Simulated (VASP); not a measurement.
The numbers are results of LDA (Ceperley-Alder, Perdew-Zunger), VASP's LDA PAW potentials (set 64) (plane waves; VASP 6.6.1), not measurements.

VASP input:

**INCAR**
```
SYSTEM=Be
PREC=Accurate; ENCUT=500; LREAL=.FALSE.
LASPH=.TRUE.
EDIFF=1E-6; NELM=100; ALGO=Normal
ISMEAR=1; SIGMA=0.1
IBRION=2; NSW=40; ISIF=3
EDIFFG=-0.02; PSTRESS=100
LWAVE=.FALSE.; LCHARG=.FALSE.
```

### KPOINTS
```
Automatic
0
Gamma
19 19 11
0 0 0
```

### POSCAR
```
Be
1.0
  1.1006577506  -1.9063949839   0.0000000000
  1.1006577506   1.9063949839   0.0000000000
  0.0000000000   0.0000000000   3.4816005394
Be
2
Cartesian
  1.1006577506   0.6354662656   0.8704001349
  1.1006577506  -0.6354662656   2.6112004045
```

POTCAR, in this order: Be (LDA.64 set). Program: vasp_std.

Output

**OSZICAR**
```
       N       E                     dE             d eps       ncg     rms          rms(c)
DAV:   1    -0.425259330749E+01   -0.42526E+01   -0.18010E+03  2916   0.535E+02
DAV:   2    -0.846292453032E+01   -0.42103E+01   -0.40890E+01  4272   0.511E+01
DAV:   3    -0.847977109444E+01   -0.16847E-01   -0.16847E-01  3612   0.359E+00
DAV:   4    -0.847977596368E+01   -0.48692E-05   -0.48697E-05  4218   0.616E-02
DAV:   5    -0.847977596528E+01   -0.16031E-08   -0.15491E-08  3510   0.465E-04    0.132E+00
DAV:   6    -0.843584422091E+01    0.43932E-01   -0.31068E-03  3258   0.552E-01    0.795E-01
DAV:   7    -0.841593960718E+01    0.19905E-01   -0.49962E-03  3312   0.684E-01    0.219E-02
DAV:   8    -0.841593013412E+01    0.94731E-05   -0.11303E-05  4422   0.388E-02    0.568E-03
DAV:   9    -0.841592895288E+01    0.11812E-05   -0.62172E-07  2976   0.876E-03    0.527E-04
DAV:  10    -0.841592894450E+01    0.83800E-08   -0.49459E-09  2082   0.810E-04
   1 F= -.75039947E+01 E0= -.75039783E+01  d E =-.750399E+01
       N       E                     dE             d eps       ncg     rms          rms(c)
DAV:   1    -0.839371305440E+01    0.22216E-01   -0.27215E-02  2988   0.194E+00    0.704E-02
DAV:   2    -0.839354004923E+01    0.17301E-03   -0.36243E-05  4386   0.666E-02    0.440E-02
DAV:   3    -0.839344373395E+01    0.96315E-04   -0.16302E-05  3144   0.536E-02    0.226E-03
DAV:   4    -0.839344276046E+01    0.97349E-06   -0.16461E-07  2562   0.494E-03
   2 F= -.75114297E+01 E0= -.75114169E+01  d E =-.743498E-02
       N       E                     dE             d eps       ncg     rms          rms(c)
DAV:   1    -0.839439643076E+01   -0.95270E-03   -0.28861E-05  3012   0.631E-02    0.226E-03
DAV:   2    -0.839439626814E+01    0.16262E-06   -0.37708E-08  2310   0.210E-03
   3 F= -.75114383E+01 E0= -.75114254E+01  d E =-.744359E-02
```

File OUTCAR:
```
------------------------ aborting loop because EDIFF is reached ----------------------------------------
  FORCE on cell =-STRESS in cart. coord.  units (eV):
  Direction    XX          YY          ZZ          XY          YZ          ZX
  --------------------------------------------------------------------------------------
  Total        0.8660210      0.8660209      0.9178774      0.0000000     -0.0000000      0.0000000
  in kB       98.0817917     98.0817747    103.9548224      0.0000000     -0.0000000      0.0000000
  external PRESSURE =       0.0394629 kB  Pullay stress =     100.0000000 kB
  volume of cell :       14.15
      direct lattice vectors                 reciprocal lattice vectors
     1.088822273 -1.885895335 -0.000000000     0.459211767 -0.265126060  0.000000000
     1.088822273  1.885895335 -0.000000000     0.459211767  0.265126060  0.000000000
     0.000000000  0.000000000  3.444657536     0.000000000  0.000000000  0.290304621
 POSITION                                       TOTAL-FORCE (eV/Angst)
 -----------------------------------------------------------------------------------
      1.08882      0.62863      0.86116         0.000000     -0.000000      0.000000
      1.08882     -0.62863      2.58349        -0.000000      0.000000      0.000000
 -----------------------------------------------------------------------------------
    total drift:                                0.000000     -0.000002      0.000005
  FREE ENERGIE OF THE ION-ELECTRON SYSTEM (eV)
  ---------------------------------------------------
  free  energy   TOTEN  =        -8.3943962681 eV

  energy  without entropy=       -8.3943576558  energy(sigma->0) =       -8.39438340
  enthalpy is  TOTEN    =        -7.5114382655 eV   P V=        0.8829580026

 reached required accuracy - stopping structural energy minimisation
```
(Selected blocks of OUTCAR.)

CONTCAR:
```
Be
   1.00000000000000
     1.0888222734971222   -1.8858953345536682   -0.0000000000000000
     1.0888222734971222    1.8858953345536682   -0.0000000000000000
     0.0000000000000000    0.0000000000000000    3.4446575356761819
  Be
     2
Direct
     0.3333330000000032    0.6666669999999968    0.2500000000000000
     0.6666669999999968    0.3333330000000032    0.7500000000000000
```

OUTCAR:
```
 val. band max:        7.6839060925   @ k =   0.3158   0.1053   0.0000

 cond. band min:       7.8794916280   @ k =   0.2632   0.2632   0.0909


 Fermi energy:         7.6993517849

 k-point     1 :       0.0000    0.0000    0.0000
  band No.  band energies     occupation
      1      -4.0999      2.00000
      2       2.8023      2.00000
      3       9.2601     -0.00000
      4      24.9761      0.00000
      5      24.9761      0.00000
      6      28.0152      0.00000

 k-point     2 :       0.0526    0.0000    0.0000
  band No.  band energies     occupation
      1      -4.0186      2.00000
      2       2.9151      2.00000
      3       9.2720     -0.00000
      4      24.2843      0.00000
      5      24.4240      0.00000
      6      28.0403      0.00000

 k-point     3 :       0.1053    0.0000    0.0000
  band No.  band energies     occupation
      1      -3.7743      2.00000
      2       3.2533      2.00000
      3       9.3029     -0.00000
      4      22.5623      0.00000
      5      23.2950      0.00000
      6      28.0470      0.00000

 k-point     4 :       0.1579    0.0000    0.0000
  band No.  band energies     occupation
      1      -3.3667      2.00000
      2       3.8159      2.00000
      3       9.3326     -0.00000
      4      20.3992      0.00000
      5      22.0767      0.00000
      6      27.8514      0.00000

 k-point     5 :       0.2105    0.0000    0.0000
  band No.  band energies     occupation
      1      -2.7952      2.00000
      2       4.6009      2.00000
      3       9.3056     -0.00000
      4      18.2280      0.00000
      5      20.9379      0.00000
      6      26.5045      0.00000

 k-point     6 :       0.2632    0.0000    0.0000
  band No.  band energies     occupation
      1      -2.0605      2.00000
      2       5.6049      2.00000
      3       9.0925     -0.00000
      4      16.3783      0.00000
      5      19.9451      0.00000
      6      24.1674      0.00000
...
```

Energy and stress use the plane-wave basis of the starting cell.

The crystal is elemental Be in the hcp structure. It is a metal: the "val. band max" and "cond. band min" above are only the mesh's levels next to the Fermi energy, not the edges of a gap. This run relaxes it under an external pressure of 10 GPa. Symmetry was kept, so distortions that lower it aren't found.
